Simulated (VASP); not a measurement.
Computed with revTPSS meta-GGA, VASP's PBE PAW potentials (set 64) (plane waves; VASP).

A VASP calculation is set up with these files.

**INCAR**
```
ALGO = Normal
EDIFF = 1E-6
EDIFFG = -0.02
ENCUT = 520
IBRION = 2
ISIF = 3
ISMEAR = 0
LASPH = .TRUE.
LCHARG = .FALSE.
LMAXMIX = 4
LMIXTAU = .TRUE.
LREAL = .FALSE.
LWAVE = .FALSE.
METAGGA = RTPSS
NELM = 100
NSW = 60
PREC = Accurate
SIGMA = 0.05
SYSTEM = MgI2
```

File KPOINTS:
```
Automatic
0
Gamma
 6 6 3
```

### POSCAR
```
MgI2
1
    2.0762637456    -3.5961938716    -0.0000000000
    2.0762637456     3.5961938716     0.0000000000
   -0.0000000000     0.0000000000     7.6032518256
Mg I
1 2
Direct
  0.0000000000   0.0000000000   0.0000000000
  0.3333330000   0.6666670000   0.2201756484
  0.6666670000   0.3333330000   0.7798243516
```

POTCAR, in this order: Mg I (PBE.64 set). Program: vasp_std.

Without a dispersion term in the relaxation, distances and binding between the weakly bound layers, chains or molecules are unreliable, and so is what depends on them.

**Question.** Estimate the energy per atom (σ→0), volume per atom.

**Answer.** 
The energy per atom (σ→0) is 10233 meV/atom and the volume per atom comes out as 38.39 Å³/atom. VASP counts the energy from the PBE reference atoms of the potentials, while the crystal is run with revTPSS, so the positive sign doesn't mean that MgI2 is unbound. Only differences between energies at the same functional and potentials have a meaning.

OSZICAR:
```
...
DAV:   1     0.306992306879E+02   -0.29102E-03   -0.31722E-02   472   0.105E+00    0.838E-02
DAV:   2     0.306993207773E+02    0.90089E-04   -0.13273E-03   456   0.260E-01    0.468E-02
DAV:   3     0.306993574751E+02    0.36698E-04   -0.15354E-04   496   0.886E-02    0.197E-02
DAV:   4     0.306993695991E+02    0.12124E-04   -0.37345E-05   504   0.428E-02    0.171E-02
DAV:   5     0.306993730281E+02    0.34290E-05   -0.10581E-05   448   0.292E-02    0.626E-03
DAV:   6     0.306993704043E+02   -0.26237E-05   -0.48878E-06   440   0.234E-02    0.244E-03
DAV:   7     0.306993699080E+02   -0.49634E-06   -0.81976E-07   260   0.981E-03
   5 F= 0.30699370E+02 E0= 0.30699370E+02  d E =-.327501E-03
```

The compound is MgI2 in the 1T layered structure. This run relaxes it. Symmetry was kept, so distortions that lower it aren't found. The start is the result of an earlier pass.
